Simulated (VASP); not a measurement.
Calculation: PBE GGA, VASP's PBE PAW potentials (set 64) (plane waves; VASP 6.6.1).

VASP ran on this input.

File POSCAR:
```
Nd
1
    3.7742540000     0.0000000000     0.0000000000
   -1.8871270000     3.2686000000     0.0000000000
    0.0000000000     0.0000000000    12.1050770000
Nd
4
Direct
  0.0000000000   0.0000000000   0.0000000000
  0.0000000000   0.0000000000   0.5000000000
  0.3333330000   0.6666670000   0.2500000000
  0.6666670000   0.3333330000   0.7500000000
```

**INCAR**
```
# general
SYSTEM  = Nd
PREC    = Accurate
ENCUT   = 240   # plane-wave cut-off (eV)
LREAL   = .False.
LASPH   = .True.   # aspherical one-centre terms

# electronic loop
EDIFF   = 1E-6
NELM    = 100
ALGO    = Normal
LMAXMIX = 6   # l cut-off of mixed one-centre charges

# smearing
ISMEAR  = -1
SIGMA   = 0.05

# functional
GGA     = PE   # PBE

# spin
ISPIN   = 2

# ions
ISIF    = 2   # forces and stress, cell fixed

# output
LWAVE   = .False.
LCHARG  = .False.
LORBIT  = 11
```

File KPOINTS:
```
Automatic mesh
0
Gamma
7 7 2
0 0 0
```

POTCAR, in this order: Nd (PBE.64 set). Program: vasp_std. The INCAR's line for the spin-polarised start is left out here.

Output of the run:

File OSZICAR:
```
...
DAV:  12    -0.415980322167E+02    0.17918E+01   -0.18433E+00  4698   0.449E+00    0.951E+01
DAV:  13    -0.284566050940E+02    0.13141E+02   -0.93494E+00  3960   0.113E+01    0.677E+01
DAV:  14    -0.198706197652E+02    0.85860E+01   -0.60011E+01  3984   0.242E+01    0.236E+01
DAV:  15    -0.223584400982E+02   -0.24878E+01   -0.15451E+01  4720   0.102E+01    0.446E+01
DAV:  16    -0.242878685373E+02   -0.19294E+01   -0.10428E+01  4576   0.947E+00    0.638E+01
DAV:  17    -0.228033607209E+02    0.14845E+01   -0.32762E+00  4051   0.667E+00    0.603E+01
DAV:  18    -0.207866078946E+02    0.20168E+01   -0.66425E+00  3984   0.799E+00    0.256E+01
DAV:  19    -0.213245681221E+02   -0.53796E+00   -0.22129E+00  4584   0.440E+00    0.211E+01
DAV:  20    -0.215035636455E+02   -0.17900E+00   -0.23482E+00  4400   0.382E+00    0.133E+01
DAV:  21    -0.216837128372E+02   -0.18015E+00   -0.12439E+00  4656   0.318E+00    0.120E+01
DAV:  22    -0.217540775147E+02   -0.70365E-01   -0.54864E-01  4664   0.193E+00    0.118E+01
DAV:  23    -0.219258084673E+02   -0.17173E+00   -0.27129E+00  4400   0.442E+00    0.240E+01
DAV:  24    -0.217065978237E+02    0.21921E+00   -0.11581E+00  4413   0.327E+00    0.273E+01
DAV:  25    -0.217906510403E+02   -0.84053E-01   -0.50912E-01  4578   0.157E+00    0.301E+01
DAV:  26    -0.221412222376E+02   -0.35057E+00   -0.88439E-01  4416   0.225E+00    0.387E+01
DAV:  27    -0.223009946938E+02   -0.15977E+00   -0.65145E-01  4776   0.179E+00    0.436E+01
DAV:  28    -0.224556187457E+02   -0.15462E+00   -0.43023E-01  4320   0.141E+00    0.461E+01
DAV:  29    -0.223848325473E+02    0.70786E-01   -0.23570E-01  4504   0.114E+00    0.463E+01
DAV:  30    -0.221859820728E+02    0.19885E+00   -0.15449E-01  4128   0.116E+00    0.435E+01
DAV:  31    -0.219662900704E+02    0.21969E+00   -0.32481E-01  4184   0.164E+00    0.368E+01
DAV:  32    -0.219634128834E+02    0.28772E-02   -0.25353E-01  4264   0.168E+00    0.329E+01
DAV:  33    -0.217583243793E+02    0.20509E+00   -0.98519E-01  4448   0.224E+00    0.207E+01
DAV:  34    -0.218368042748E+02   -0.78480E-01   -0.36601E-01  4617   0.161E+00    0.184E+01
DAV:  35    -0.219020767619E+02   -0.65272E-01   -0.20694E-01  4792   0.103E+00    0.172E+01
DAV:  36    -0.220062931432E+02   -0.10422E+00   -0.13491E-01  4371   0.105E+00    0.181E+01
DAV:  37    -0.220500402309E+02   -0.43747E-01   -0.28891E-01  4088   0.154E+00    0.150E+01
DAV:  38    -0.220697846715E+02   -0.19744E-01   -0.31344E-01  4426   0.154E+00    0.120E+01
DAV:  39    -0.221153212316E+02   -0.45537E-01   -0.28802E-01  4728   0.135E+00    0.915E+00
DAV:  40    -0.221319134327E+02   -0.16592E-01   -0.19786E-01  4544   0.128E+00    0.641E+00
DAV:  41    -0.221298638714E+02    0.20496E-02   -0.18034E-01  4624   0.103E+00    0.375E+00
DAV:  42    -0.221201542670E+02    0.97096E-02   -0.15215E-01  4256   0.111E+00    0.247E+00
DAV:  43    -0.221021203349E+02    0.18034E-01   -0.12648E-01  4592   0.808E-01    0.170E+00
DAV:  44    -0.220927093767E+02    0.94110E-02   -0.18865E-01  4288   0.936E-01    0.143E+00
DAV:  45    -0.221391277898E+02   -0.46418E-01   -0.10111E-01  4089   0.707E-01    0.109E+00
DAV:  46    -0.221549529421E+02   -0.15825E-01   -0.66884E-02  4280   0.525E-01    0.102E+00
DAV:  47    -0.221641334558E+02   -0.91805E-02   -0.71465E-02  4592   0.395E-01    0.959E-01
DAV:  48    -0.221578885040E+02    0.62450E-02   -0.47046E-02  4232   0.654E-01    0.963E-01
DAV:  49    -0.221557123925E+02    0.21761E-02   -0.27037E-02  4480   0.282E-01    0.946E-01
DAV:  50    -0.221583202969E+02   -0.26079E-02   -0.18629E-02  4490   0.143E-01    0.923E-01
DAV:  51    -0.221633043090E+02   -0.49840E-02   -0.23822E-02  3832   0.426E-01    0.784E-01
DAV:  52    -0.221539396222E+02    0.93647E-02   -0.18774E-02  4089   0.328E-01    0.787E-01
DAV:  53    -0.221639012851E+02   -0.99617E-02   -0.19342E-02  4176   0.342E-01    0.962E-01
DAV:  54    -0.221680973178E+02   -0.41960E-02   -0.15613E-02  4456   0.281E-01    0.115E+00
DAV:  55    -0.221596251912E+02    0.84721E-02   -0.93860E-03  4280   0.218E-01    0.121E+00
DAV:  56    -0.221619031507E+02   -0.22780E-02   -0.12207E-02  4416   0.318E-01    0.166E+00
DAV:  57    -0.221452128294E+02    0.16690E-01   -0.94894E-03  4020   0.245E-01    0.160E+00
DAV:  58    -0.221572785841E+02   -0.12066E-01   -0.61633E-03  4129   0.169E-01    0.156E+00
DAV:  59    -0.221430327227E+02    0.14246E-01   -0.95822E-03  4029   0.187E-01    0.158E+00
DAV:  60    -0.221452517478E+02   -0.22190E-02   -0.69033E-03  4592   0.143E-01    0.178E+00
DAV:  61    -0.221436959801E+02    0.15558E-02   -0.90717E-03  4424   0.189E-01    0.169E+00
DAV:  62    -0.221622297991E+02   -0.18534E-01   -0.63141E-03  3795   0.242E-01    0.178E+00
DAV:  63    -0.221850070410E+02   -0.22777E-01   -0.38589E-02  4024   0.389E-01    0.211E+00
DAV:  64    -0.221836697371E+02    0.13373E-02   -0.16052E-02  4064   0.281E-01    0.215E+00
DAV:  65    -0.221753277212E+02    0.83420E-02   -0.99195E-03  4200   0.183E-01    0.220E+00
DAV:  66    -0.221549237079E+02    0.20404E-01   -0.66466E-03  3992   0.210E-01    0.215E+00
DAV:  67    -0.221384208036E+02    0.16503E-01   -0.62512E-03  4248   0.219E-01    0.189E+00
DAV:  68    -0.221471270083E+02   -0.87062E-02   -0.22260E-03  4248   0.117E-01    0.184E+00
DAV:  69    -0.221611919090E+02   -0.14065E-01   -0.30326E-03  3866   0.131E-01    0.189E+00
DAV:  70    -0.221661863035E+02   -0.49944E-02   -0.37191E-03  4216   0.856E-02    0.194E+00
DAV:  71    -0.221742175314E+02   -0.80312E-02   -0.56139E-03  4025   0.147E-01    0.201E+00
DAV:  72    -0.221685959806E+02    0.56216E-02   -0.37519E-03  4272   0.145E-01    0.193E+00
DAV:  73    -0.221577312761E+02    0.10865E-01   -0.22180E-03  4152   0.106E-01    0.186E+00
DAV:  74    -0.221555084003E+02    0.22229E-02   -0.14739E-03  4224   0.461E-02    0.185E+00
DAV:  75    -0.221529819454E+02    0.25265E-02   -0.12002E-03  3896   0.399E-02    0.182E+00
DAV:  76    -0.221767894592E+02   -0.23808E-01   -0.64737E-03  3928   0.193E-01    0.192E+00
DAV:  77    -0.221706312858E+02    0.61582E-02   -0.34915E-03  4152   0.965E-02    0.193E+00
DAV:  78    -0.221685713043E+02    0.20600E-02   -0.25503E-03  3864   0.495E-02    0.195E+00
DAV:  79    -0.221526822459E+02    0.15889E-01   -0.43221E-03  4034   0.194E-01    0.171E+00
DAV:  80    -0.221472807631E+02    0.54015E-02   -0.41166E-03  4384   0.185E-01    0.142E+00
DAV:  81    -0.221607255899E+02   -0.13445E-01   -0.15961E-03  4050   0.122E-01    0.147E+00
DAV:  82    -0.221619617819E+02   -0.12362E-02   -0.16662E-03  4464   0.902E-02    0.135E+00
DAV:  83    -0.221666424846E+02   -0.46807E-02   -0.17749E-03  4400   0.740E-02    0.129E+00
DAV:  84    -0.221772383192E+02   -0.10596E-01   -0.35304E-03  4152   0.102E-01    0.126E+00
DAV:  85    -0.221798558313E+02   -0.26175E-02   -0.28139E-03  4640   0.697E-02    0.126E+00
DAV:  86    -0.221865702788E+02   -0.67144E-02   -0.30442E-03  4112   0.821E-02    0.123E+00
DAV:  87    -0.222073671324E+02   -0.20797E-01   -0.67278E-03  3992   0.175E-01    0.123E+00
DAV:  88    -0.222262039590E+02   -0.18837E-01   -0.72793E-03  4040   0.218E-01    0.112E+00
DAV:  89    -0.222241106731E+02    0.20933E-02   -0.33202E-03  4554   0.118E-01    0.108E+00
DAV:  90    -0.222334782979E+02   -0.93676E-02   -0.36093E-03  4152   0.131E-01    0.990E-01
DAV:  91    -0.222775876841E+02   -0.44109E-01   -0.23723E-02  3984   0.648E-01    0.579E-01
DAV:  92    -0.222796459525E+02   -0.20583E-02   -0.49835E-03  4621   0.241E-01    0.599E-01
DAV:  93    -0.222880585171E+02   -0.84126E-02   -0.36105E-03  4488   0.147E-01    0.550E-01
DAV:  94    -0.222896409134E+02   -0.15824E-02   -0.20187E-03  4628   0.806E-02    0.532E-01
DAV:  95    -0.223038330723E+02   -0.14192E-01   -0.54589E-03  4136   0.240E-01    0.394E-01
DAV:  96    -0.223039012613E+02   -0.68189E-04   -0.19642E-03  4237   0.102E-01    0.361E-01
DAV:  97    -0.223050306565E+02   -0.11294E-02   -0.17980E-03  4440   0.500E-02    0.347E-01
DAV:  98    -0.223082009228E+02   -0.31703E-02   -0.21896E-03  4138   0.716E-02    0.316E-01
DAV:  99    -0.223088510825E+02   -0.65016E-03   -0.17872E-03  4040   0.446E-02    0.306E-01
DAV: 100    -0.223097603504E+02   -0.90927E-03   -0.13256E-03  3680   0.339E-02
   1 F= -.22309760E+02 E0= -.22243650E+02  d E =-.132221E+00  mag=    16.6796
```

OUTCAR:
```
------------------------ aborting loop EDIFF was not reached (unconverged)  ----------------------------
  FORCE on cell =-STRESS in cart. coord.  units (eV):
  Direction    XX          YY          ZZ          XY          YZ          ZX
  --------------------------------------------------------------------------------------
  Total      -34.8193540    -34.8193573    -33.1552728     -0.0000000     -0.0000000      0.0000000
  in kB     -373.5690044   -373.5690399   -355.7154524     -0.0000000     -0.0000000      0.0000000
  external PRESSURE =    -367.6178322 kB  Pullay stress =       0.0000000 kB
  volume of cell :      149.33
      direct lattice vectors                 reciprocal lattice vectors
     3.774254000  0.000000000  0.000000000     0.264953021  0.152970691  0.000000000
    -1.887127000  3.268600000  0.000000000     0.000000000  0.305941382  0.000000000
     0.000000000  0.000000000 12.105077000     0.000000000  0.000000000  0.082609966
 POSITION                                       TOTAL-FORCE (eV/Angst)
 -----------------------------------------------------------------------------------
      0.00000      0.00000      0.00000        -0.000000      0.000000      0.000000
      0.00000      0.00000      6.05254        -0.000000      0.000000      0.000000
     -0.00000      2.17907      3.02627         0.000000      0.000000      0.000000
      1.88713      1.08953      9.07881        -0.000000     -0.000000     -0.000000
 -----------------------------------------------------------------------------------
    total drift:                                0.000000     -0.000000      0.000000
  FREE ENERGIE OF THE ION-ELECTRON SYSTEM (eV)
  ---------------------------------------------------
  free  energy   TOTEN  =       -22.3097603504 eV

  energy  without entropy=      -22.1775394413  energy(sigma->0) =      -22.24364990

 total charge

# of ion       s       p       d       f       tot
--------------------------------------------------
    1        2.005   5.622   0.491   3.358  11.475
    2        2.005   5.622   0.491   3.358  11.475
    3        2.006   5.626   0.485   3.361  11.478
    4        2.006   5.626   0.485   3.361  11.478
--------------------------------------------------
tot          8.022  22.495   1.950  13.438  45.905

 magnetization (x)

# of ion       s       p       d       f       tot
--------------------------------------------------
    1       -0.006  -0.050   0.203   3.338   3.485
    2       -0.006  -0.050   0.203   3.338   3.485
    3       -0.007  -0.047   0.194   3.344   3.483
    4       -0.007  -0.047   0.194   3.344   3.483
--------------------------------------------------
tot         -0.027  -0.193   0.793  13.363  13.936
```
(Selected blocks of OUTCAR.)

**stdout**
```
...
 -----------------------------------------------------------------------------
|                                                                             |
|           W    W    AA    RRRRR   N    N  II  N    N   GGGG   !!!           |
|           W    W   A  A   R    R  NN   N  II  NN   N  G    G  !!!           |
|           W    W  A    A  R    R  N N  N  II  N N  N  G       !!!           |
|           W WW W  AAAAAA  RRRRR   N  N N  II  N  N N  G  GGG   !            |
|           WW  WW  A    A  R   R   N   NN  II  N   NN  G    G                |
|           W    W  A    A  R    R  N    N  II  N    N   GGGG   !!!           |
|                                                                             |
|     The electronic self-consistency was not achieved in the given           |
|     number of steps (NELM). The forces and other quantities evaluated       |
|     might not be reliable so examine the results carefully. If you find     |
|     spurious results, we suggest increasing NELM, if you were close to      |
|     convergence or switching to a different ALGO or adjusting the           |
|     density mixing parameters otherwise.                                    |
|                                                                             |
 -----------------------------------------------------------------------------

 -----------------------------------------------------------------------------
|                                                                             |
|           W    W    AA    RRRRR   N    N  II  N    N   GGGG   !!!           |
|           W    W   A  A   R    R  NN   N  II  NN   N  G    G  !!!           |
|           W    W  A    A  R    R  N N  N  II  N N  N  G       !!!           |
|           W WW W  AAAAAA  RRRRR   N  N N  II  N  N N  G  GGG   !            |
|           WW  WW  A    A  R   R   N   NN  II  N   NN  G    G                |
|           W    W  A    A  R    R  N    N  II  N    N   GGGG   !!!           |
|                                                                             |
|     Your highest band is occupied at some k-points! Unless you are          |
|     performing a calculation for an insulator or semiconductor, without     |
|     unoccupied bands, you have included TOO FEW BANDS!! Please increase     |
|     the parameter NBANDS in file INCAR to ensure that the highest band      |
|     is unoccupied at all k-points. It is always recommended to include      |
|     a few unoccupied bands to accelerate the convergence of                 |
|     molecular-dynamics runs (even for insulators or semiconductors),        |
|     since the presence of unoccupied bands improves wavefunction            |
|     prediction and helps to suppress 'band-crossings'.                      |
|                                                                             |
 -----------------------------------------------------------------------------

   1 F= -.22309760E+02 E0= -.22243650E+02  d E =-.132221E+00  mag=    16.6796
```

Convergence was not reached.

At this cut-off the stress carries a Pulay error, which pulls relaxed volumes low. The run has a spin-polarised start.

The structure comes from a computed database's Nd entry; how it stands against other phases isn't given here. The cell was not relaxed at this level. The run is one of a series of settings (ENCUT = 240 against the base run), some of them coarse on purpose. VASP warned that the highest band is occupied, so more bands are needed.
